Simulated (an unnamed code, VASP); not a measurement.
**K (zigzag K chain) in two plane-wave programs**

Wanted: the spread between two codes on one cell, functional and k mesh. The structure shown is the start of the unnamed-code relaxation below; VASP solves that cell, so the two are compared at the walk's first step. Other levels of theory on this material are compared in a session of their own.

Calculated with the unnamed code; plane waves, with VASP 6.6.1 beside it; RPBE.

In doubt: warnings of the run leave room for a lower electronic state (step 2), so energies may not be the lowest and differences between runs may mislead.

## 1. Starting point

The cell holds 2 atoms: 2 K. Cell: a = 13.500 Å, b = 12.000 Å, c = 6.811 Å, α = 90.0°, β = 90.0°, γ = 90.0°. Vacuum lies along a and b. The structure's axis is c.

Structure file:

```cif
data_structure
_symmetry_space_group_name_H-M 'P 1'
_symmetry_Int_Tables_number 1
_cell_length_a 13.5000
_cell_length_b 12.0000
_cell_length_c 6.8111
_cell_angle_alpha 90.000
_cell_angle_beta 90.000
_cell_angle_gamma 90.000
_cell_volume 1103.39
loop_
_atom_site_label
_atom_site_type_symbol
_atom_site_fract_x
_atom_site_fract_y
_atom_site_fract_z
_atom_site_occupancy
K1 K 0.43294 0.50000 0.00000 1
K2 K 0.56706 0.50000 0.50000 1
```

## 2. The unnamed code: relaxation, RPBE

The unnamed code runs on its default PAW (the set named soft_2) files.

The two programs are compared at the cell with which this relaxation starts, whose forces are those of its first step.

input.yaml

```yaml
crystal:
  lattice:
    - [13.5, 0.0, 0.0]
    - [0.0, 12.0, 0.0]
    - [0.0, 0.0, 6.8110577313]
  atoms:
    - { symbol: K, position: [0.432935118, 0.5, 0.0], spin: 0.5 }
    - { symbol: K, position: [0.567064882, 0.5, 0.5], spin: 0.5 }
magnetization:
  spin_polarized: true
kpoints:
  mp_grid: { grid: [1, 1, 12] }
scf:
  occupations: { method: fermi_dirac, width: 0.05 }
hamiltonian:
  xc: rpbe
relax:
  cell: { fix: [a, b, alpha, beta, gamma] }
  max_steps: 60
```

Started as:

```sh
$ dft run input.yaml --threads 4 --pin off --max-ram 16384MiB --backend cpu --events-out ev --progress --plain --runs-dir out
```

Numbers of over 12 decimals in the logs are rounded to 6 here.

Log:

```text
Engine: dft, aarch64-unknown-linux-gnu
Pseudopotentials: kind: paw
Pseudopotential: K, paw, valence charge 9, recommended cutoff 420 eV (normal), K.paw
Functional definition: RPBE
  parameter kappa = 0.804
  parameter beta = 0.066725
  exchange = rpbe_x(kappa = kappa, mu = beta*pi^2/3)
  correlation = pbe_c(beta = beta)
Crystal: 2 atoms, lattice volume = 1103.391 Å³
Basis set: ecut = 420 eV, 21615 PW (Γ), exchange–correlation on 192×162×96 points (8 copies of the dense FFT grid, shifted against one another)
Bands: 14, of which v1, the nominal top of the filled ones, is band 9 counted from 1 (8 counted from 0)
Symmetry: 8 space group operations
Space group: Pmma (ITA 51), of the structure as read, at distance tolerance 1.0e-4 Å
Magnetic group: BNS 51.289 (UNI 387), of the structure as read, at distance tolerance 1.0e-4 Å
k-points: 7 of 12
Non-local potential: K, projectors of the file, l = 0: 3, l = 1: 2, l = 2: 2
PAW form: soft (Blöchl's): semilocal exchange-correlation on the pseudo side does not see the compensation charge
PAW frozen core: K, regenerated for the run's functional, and the local potential with it (the file was generated under x = pbe(κ = 0.804, μ = 0.219515), c = pbe(β = 0.066725))
PAW one-centre angular grid: K, 110 points (default); XC on 64 Gauss nodes
Initial density: superposition of atomic densities (neutral atoms: chi_scale 0, normalization atom)
Starting moments: Σ|m| = 1 μB on 2 of 2 sites
Initial wavefunctions: pseudopotential atomic-orbital guess
Functional: x = rpbe, c = pbe(β = 0.066725)
iter 1 solved again at ethr=6.02e-4 eV; its pass at ethr=3.10e-3 eV (dr2=1.08e-1 eV) is discarded
SCF iter   1: F=—  HF=-3083.151952 eV  |F-HF|=—  |Δ(HF+E_count)|=         —  Δρ=4.91e-3 (↑4.91e-3 ↓4.20e-3)  dr2=1.16e-1  dr2_m=2.05e-1  M=0.068 μB ∫|m|=0.086 μB  β_m=0.30  ethr=6.02e-4  ⟨swp⟩=1.0  Hψ=1788  notcnv=0
preconditioner: auto → LDOS  [metal: Δε(μ)=0.084 eV  Ē_g=1.979 eV  σ=0.050 eV  W_gap=0.40  n_scr=42 (ndim 8)  ℏωp=1.6 eV  f_vac=0.677  D(μ)=1.46/eV (n_scr^D=2)]
spin=Collinear: LDOS preconditioning applied to the charge; magnetization (m = ρ↑ − ρ↓) channel mixes plain (no charge-response kernel on spin).
SCF iter   2: F=—  HF=-3083.205112 eV  |F-HF|=—  |Δ(HF+E_count)|=   5.32e-2  Δρ=3.43e-3 (↑3.43e-3 ↓3.06e-3)  dr2=6.68e-2  dr2_m=1.04e-1  M=0.055 μB ∫|m|=0.068 μB  β_m=0.30  ethr=6.02e-4  ⟨swp⟩=2.6  Hψ=264  notcnv=0
SCF iter   3: F=—  HF=-3083.240622 eV  |F-HF|=—  |Δ(HF+E_count)|=   3.55e-2  Δρ=2.44e-3 (↑2.16e-3 ↓2.44e-3)  dr2=8.96e-3  dr2_m=5.26e-2  M=0.043 μB ∫|m|=0.052 μB  β_m=0.30  ethr=3.71e-4  ⟨swp⟩=4.3  Hψ=413  notcnv=0
SCF iter   4: F=—  HF=-3083.257202 eV  |F-HF|=—  |Δ(HF+E_count)|=   1.66e-2  Δρ=1.67e-3 (↑1.58e-3 ↓1.67e-3)  dr2=6.82e-4  dr2_m=2.67e-2  M=0.034 μB ∫|m|=0.041 μB  β_m=0.30  ethr=4.98e-5  ⟨swp⟩=2.8  Hψ=396  notcnv=0
SCF iter   5: F=—  HF=-3083.264160 eV  |F-HF|=—  |Δ(HF+E_count)|=   6.96e-3  Δρ=1.19e-3 (↑1.14e-3 ↓1.19e-3)  dr2=3.03e-4  dr2_m=1.36e-2  M=0.028 μB ∫|m|=0.033 μB  β_m=0.30  ethr=3.79e-6  ⟨swp⟩=2.9  Hψ=360  notcnv=0
SCF iter   6: F=—  HF=-3083.267689 eV  |F-HF|=—  |Δ(HF+E_count)|=   3.53e-3  Δρ=8.38e-4 (↑8.38e-4 ↓8.16e-4)  dr2=5.60e-5  dr2_m=6.92e-3  M=0.023 μB ∫|m|=0.027 μB  β_m=0.30  ethr=1.68e-6  ⟨swp⟩=2.5  Hψ=393  notcnv=0
Mixer restart at iter 6: flushing history
spin-set hold released at iteration 6 (site moments contracting): the magnetisation degrees of freedom join the quasi-Newton model from the next iteration; the mixer history was flushed
SCF iter   7: F=—  HF=-3083.269446 eV  |F-HF|=—  |Δ(HF+E_count)|=   1.76e-3  Δρ=5.97e-4 (↑5.97e-4 ↓5.85e-4)  dr2=3.50e-5  dr2_m=3.53e-3  M=0.019 μB ∫|m|=0.022 μB  β_m=0.65  ethr=3.11e-7  ⟨swp⟩=2.0  Hψ=296  notcnv=0
SCF iter   8: F=—  HF=-3083.271268 eV  |F-HF|=—  |Δ(HF+E_count)|=   1.82e-3  Δρ=1.36e-5 (↑1.18e-5 ↓1.36e-5)  dr2=3.70e-6  dr2_m=1.45e-6  M=0.006 μB ∫|m|=0.006 μB  β_m=0.82  ethr=1.95e-7  ⟨swp⟩=2.0  Hψ=365  notcnv=0
SCF iter   9: F=—  HF=-3083.271326 eV  |F-HF|=—  |Δ(HF+E_count)|=   5.79e-5  Δρ=6.89e-6 (↑5.00e-6 ↓6.89e-6)  dr2=1.19e-6  dr2_m=3.06e-7  M=0.004 μB ∫|m|=0.004 μB  β_m=0.91  ethr=2.06e-8  ⟨swp⟩=3.1  Hψ=338  notcnv=0
SCF iter  10: F=—  HF=-3083.271333 eV  |F-HF|=—  |Δ(HF+E_count)|=   6.65e-6  Δρ=2.30e-6 (↑2.27e-6 ↓2.30e-6)  dr2=1.77e-7  dr2_m=1.75e-8  M=0.001 μB ∫|m|=0.001 μB  β_m=0.86  ethr=6.62e-9  ⟨swp⟩=3.0  Hψ=314  notcnv=0
SCF iter  11: F=—  HF=-3083.271333 eV  |F-HF|=—  |Δ(HF+E_count)|=   2.81e-7  Δρ=1.02e-6 (↑7.40e-7 ↓1.02e-6)  dr2=2.33e-8  dr2_m=4.61e-9  M=0.000 μB ∫|m|=0.000 μB  β_m=0.88  ethr=5.56e-10  ⟨swp⟩=5.1  Hψ=625  notcnv=0
SCF iter  12: F=—  HF=-3083.271333 eV  |F-HF|=—  |Δ(HF+E_count)|=   5.74e-8  Δρ=1.27e-7 (↑1.27e-7 ↓9.51e-8)  dr2=2.65e-10  dr2_m=1.06e-10  M=0.000 μB ∫|m|=0.000 μB  β_m=0.86  ethr=1.29e-10  ⟨swp⟩=4.5  Hψ=531  notcnv=0
[...]
the starting moments were not kept: the SCF closed with an absolute magnetisation of 2.5e-4 μB, where they sum to 1 μB in size (2 sites). That is at most 0.1 of that sum.
SCF 14 converged in 10 iterations: F = -3083.515101 eV  dr2 = 2.00e-11
relax step  14: F+E_penalty+E_count = -3083.51510072 eV  Δ(F+E_penalty+E_count) = -3.025e-3 eV  max|allowed force component| = 1.987e-3 eV/Å  Δτ_max = 0.0091 Å  P = +0.011 GPa  Ω = 731.979 Å³  energy of the carried Pulay correction = +3.622e-4 eV  fix = [a, b, alpha, beta, gamma]  reactions: a +0.016, b -0.016 GPa  (10 SCF iters, accepted)
[...]
relax step  15: F+E_penalty+E_count = -3083.51642245 eV  Δ(F+E_penalty+E_count) = -1.322e-3 eV  max|allowed force component| = 5.377e-4 eV/Å  Δτ_max = 0.0113 Å  P = +0.001 GPa  Ω = 743.370 Å³  energy of the carried Pulay correction = +3.489e-4 eV  fix = [a, b, alpha, beta, gamma]  reactions: a +0.017, b -0.016 GPa  (11 SCF iters, accepted)
[...]
relax step  16: F+E_penalty+E_count = -3083.51630194 eV  Δ(F+E_penalty+E_count) = +1.205e-4 eV  max|allowed force component| = 5.225e-4 eV/Å  Δτ_max = 0.0000 Å  P = +0.001 GPa  Ω = 743.370 Å³  fix = [a, b, alpha, beta, gamma]  reactions: a +0.017, b -0.016 GPa  stress off target by 3.26e-3 GPa on what of the cell is left free  SCF on the basis re-selected at this cell (its energy is not comparable with the rows above)  (5 SCF iters)
basis re-selected at this cell: Δ(F+E_penalty+E_count) = +1.205e-4 eV, ΔP = -0.000 GPa vs the last step (what re-selecting the basis moved, of the pressure what is left beyond the Pulay correction that the steps carried, after the strain that the cell walked since its last selection, with what the two solves' SCF thresholds leave and, on support functions, any second-order correction that the steps lacked; it is no measure of the basis error at this ecutwfc). The dense FFT grid was sized anew with the basis: this SCF ran on 96×81×32 points, the steps before it on 96×81×48, so part of this shift can come from that change (see relax.cell in the input reference). [rest of the remark cut]
SCF converged after 5 iterations
Magnetization: -0.0001 μB (9.0000 up, 9.0000 down)
Absolute magnetization: 0.0001 μB (∫|ρ↑−ρ↓|, with the PAW one-centre terms)
Spin contamination: 0.0000 ħ² per cell (⟨S²⟩ above its minimum at these occupations)
Per-site moments (μB) at R_I (Å): [(-8.05765178314123e-6, 1.892841), (-8.057651783106658e-6, 1.892841)]
Free energy (F): -3083.516302 eV
Harris-Foulkes:  -3083.516302 eV  (|F-HF|=2.00e-11)
Internal energy: -3083.498184 eV  (E = F + TS)
E sigma→0 (E₀):  -3083.507243 eV
Entropy (-TS):   -0.018118 eV (-9.059 meV/atom)
Fermi energy:    -1.298154 eV
--- Per-component energies (eV) ---
  E_band       = -349.103824
  E_kinetic    = 503.653127
  E_local      = -2620.253475  (includes V_loc(G=0)·N_el)
  E_nonlocal   = 24.350426
  E_hartree    = 1062.614153
  E_xc         = -268.206154
  E_vxc        = -325.505190  (∫ρ·V_xc dr)
  E_paw        = -1570.671055  (= ΣΔE_a)
  E_vpaw       = -56.577039  (= ΣTr[D̂ρ^β])
  E_aug_tail   = -0.000007  (compensation charges beyond the density's cutoff)
  E_ewald      = -214.886589
  E_core_change = -0.098611  (= ΣΔE_core)
  E_smearing   = -0.018118  (= −TS)
  E_closure    = 0.000000  (closes the sum)
  Σ components = -3083.516302   (vs F -3083.516302, Δ=0.00e0)
--- Forces (eV/Å), atoms counted from 1 ---
  atom   1  K      0.00052251    -0.00000000     0.00000000
  atom   2  K     -0.00052251     0.00000000    -0.00000000
  max |Σ_I F_I| component: 1.08e-19 eV/Å
--- Stress (GPa, compression-positive) ---
        0.016685      -0.000000       0.000000
       -0.000000      -0.015985      -0.000000
        0.000000      -0.000000       0.003265
  P = ⅓ Tr σ = 0.0013 GPa (0.013 kbar)
--- Relaxed structure (15 steps of the walk, 15 accepted, 1 SCFs on fresh bases) ---
  F+E_penalty+E_count = -3083.51630194 eV   max|allowed force component| = 5.225e-4 eV/Å   (the final SCF, on the basis selected at the relaxed cell)
  cell:  # Å, volume = 743.3702 Å³
    - [13.5, 0, 0]
    - [0, 12.0, 0]
    - [0, 0, 4.588705]
  atoms:
    - { symbol: K, position: [0.350275, 0.5, 0] }
    - { symbol: K, position: [0.649725, 0.5, 0.5] }
```

It took 1.8 min on 4 threads of Arm Neoverse V1, shared host; peak memory 1.2 GiB.

## 3. VASP: single point, RPBE, start cell

The same cell, functional, mesh and smearing now go to VASP, with its own data sets.

Lines of VASP's logs that name or quote its potential files are left out.

INCAR

```
SYSTEM = K
PREC = Accurate
ENCUT = 400
EDIFF = 1E-06
NELM = 200
ISMEAR = -1
SIGMA = 0.05
LREAL = .FALSE.
ALGO = Normal
GGA = RP
NBANDS = 16
ISPIN = 2
MAGMOM = -0 -0
LORBIT = 11
LWAVE = .FALSE.
LCHARG = .FALSE.
ISIF = 2
LASPH = .TRUE.
GGA_COMPAT = .FALSE.
KPAR = 2
```

POSCAR

```
K
1.0
   13.5000000000      0.0000000000      0.0000000000
    0.0000000000     12.0000000000      0.0000000000
    0.0000000000      0.0000000000      6.8110580000
K
2
Direct
    0.4329351111      0.5000000000      0.0000000000
    0.5670648889      0.5000000000      0.5000000000
```

KPOINTS

```
Automatic mesh
0
Gamma
1 1 12
0 0 0
```

The projector-augmented-wave data sets are K_sv (PBE family, release 64).

Started as:

```sh
$ mpirun -np 2 vasp_std
```

Log:

```text
[banner, memory and clock lines left out]
running    2 mpi-ranks, on    1 nodes
 distrk:  each k-point on    1 cores,    2 groups
 distr:  one band on    1 cores,    1 groups

 POSCAR found type information on POSCAR K
 POSCAR found :  1 types and       2 ions
|                                                                             |
|               ----> ADVICE to this user running VASP <----                  |
|                                                                             |
|     You enforced a specific xc type in the INCAR file but a different       |
|     [... a line on the potential file left out ...]
|     I HOPE YOU KNOW WHAT YOU ARE DOING!                                     |
|                                                                             |

 LDA part: xc-table for (Slater+PW92), standard interpolation
 POSCAR, INCAR and KPOINTS ok, starting setup
 FFT: planning ... GRIDC
 FFT: planning ... GRID_SOFT
 FFT: planning ... GRID
 WAVECAR not read
 entering main loop
       N       E                     dE             d eps       ncg     rms          rms(c)
DAV:   1     0.818268627459E+02    0.81827E+02   -0.57752E+03   672   0.528E+02
DAV:   2     0.916914306442E+01   -0.72658E+02   -0.71876E+02   560   0.146E+02
DAV:   3     0.376681468542E-01   -0.91315E+01   -0.91123E+01   720   0.408E+01
DAV:   4    -0.973272358639E+00   -0.10109E+01   -0.10108E+01   816   0.124E+01
DAV:   5    -0.978337869446E+00   -0.50655E-02   -0.50655E-02   672   0.105E+00    0.133E+00
DAV:   6    -0.976271927420E+00    0.20659E-02   -0.18137E-02   552   0.951E-01    0.806E-01
DAV:   7    -0.977714182949E+00   -0.14423E-02   -0.33519E-02   520   0.112E+00    0.177E-01
DAV:   8    -0.978230538587E+00   -0.51636E-03   -0.65290E-03   568   0.547E-01    0.910E-02
DAV:   9    -0.977343341693E+00    0.88720E-03   -0.52583E-03   512   0.258E-01    0.711E-02
DAV:  10    -0.977046539211E+00    0.29680E-03   -0.18315E-03   480   0.170E-01    0.379E-02
DAV:  11    -0.977068308853E+00   -0.21770E-04   -0.70222E-04   448   0.109E-01    0.257E-02
DAV:  12    -0.977357064437E+00   -0.28876E-03   -0.15998E-03   448   0.184E-01    0.119E-02
DAV:  13    -0.977535513261E+00   -0.17845E-03   -0.22594E-03   448   0.236E-01    0.844E-03
DAV:  14    -0.977645546003E+00   -0.11003E-03   -0.30159E-03   448   0.273E-01    0.631E-03
DAV:  15    -0.977734211986E+00   -0.88666E-04   -0.36972E-03   448   0.305E-01    0.423E-03
DAV:  16    -0.977366161603E+00    0.36805E-03   -0.24320E-03   416   0.240E-01    0.337E-03
DAV:  17    -0.977362442078E+00    0.37195E-05   -0.12454E-03   336   0.165E-01    0.212E-03
DAV:  18    -0.977289135787E+00    0.73306E-04   -0.78239E-04   336   0.123E-01    0.135E-03
DAV:  19    -0.977314066580E+00   -0.24931E-04   -0.53825E-04   336   0.915E-02    0.106E-03
DAV:  20    -0.977258799984E+00    0.55267E-04   -0.35398E-04   336   0.721E-02    0.571E-04
DAV:  21    -0.977274478500E+00   -0.15679E-04   -0.22069E-04   336   0.541E-02    0.355E-04
DAV:  22    -0.977255373220E+00    0.19105E-04   -0.19423E-04   336   0.502E-02    0.240E-04
DAV:  23    -0.977246647763E+00    0.87255E-05   -0.39426E-05   368   0.222E-02    0.128E-04
DAV:  24    -0.977246247898E+00    0.39986E-06   -0.23025E-06   448   0.541E-03
   1 F= -.97724625E+00 E0= -.97111020E+00  d E =-.122721E-01  mag=     0.0000
```

(Continued in part 2 of 2.)

[Lines on the potential files, build, host, timing and source positions are cut from VASP's logs without a mark.]

[Logs are printed without paths, hosts, clocks, repeated set-up lines and the standing remarks that a program may print on its own settings, such as how far it seeks lower states.]

[Hosts, paths, dates, database ids (printed as entryN), source tags and the programs' standing remarks are cut or masked in the printed files.]

[VASP runs that did not converge can be left out without a line of their own.]
